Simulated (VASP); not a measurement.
An input for the unnamed code (written as the equivalent of a VASP run, and not itself run):

Unnamed-code input:
```yaml
crystal:
  lattice:
    - [0.0000000, 2.7308162, 2.7584002]
    - [2.7584002, 0.0000000, 2.7584002]
    - [2.7584002, 2.7308162, 0.0000000]
  atoms:
    - { symbol: Ca, position: [0.0000000, 0.0000000, 1.0000000] }
    - { symbol: F, position: [0.2500000, 0.2500000, 0.2500000] }
    - { symbol: F, position: [0.7500000, 0.7500000, 0.7500000] }
kpoints:
  mp_grid: { grid: [8, 8, 8] }
hamiltonian:
  xc: pbe
  pseudopotentials: { kind: paw }
scf:
  occupations: { method: gaussian, width: 0.05 }
  max_iter: 100
output: { forces: true, stress: true, eigenvalues: true }
```

Problem. Translate this input to VASP (INCAR, KPOINTS, POSCAR, choice of POTCAR).

Solution. Several could match; the one computed here: 
File POSCAR:
```
CaF2
1.0
  0.0000000000   2.7308162333   2.7584002356
  2.7584002356   0.0000000000   2.7584002356
  2.7584002356   2.7308162333   0.0000000000
Ca F
1 2
Cart
  2.7584002356   2.7308162333   0.0000000000
  1.3792001178   1.3654081167   1.3792001178
  4.1376003534   4.0962243499   4.1376003534
```

File KPOINTS:
```
Regular mesh
0
G
  8 8 8
```

**INCAR**
```
! general
SYSTEM=CaF2
PREC  =Accurate
ENCUT =600
LREAL =.FALSE.
LASPH =.TRUE.

! electronic loop
EDIFF =1E-7
NELM  =100
ALGO  =Normal

! smearing
ISMEAR=0
SIGMA =0.05

! functional
GGA   =PE

! ions
ISIF  =2

! output
LWAVE =.FALSE.
LCHARG=.FALSE.
```

POTCAR, in this order: Ca_sv F (PBE.64 set). Program: vasp_std.

Limits of the translation: each code has its own PAW files, so the cut-off isn't converted (ENCUT is set for VASP's; basis.ecutwfc is left out, and the unnamed code then takes the one that its files recommend); the unnamed code stops its SCF on the density residual and VASP on the energy change (EDIFF).

The compound is CaF2 in the fluorite structure. This cell was strained or had an atom moved on purpose.
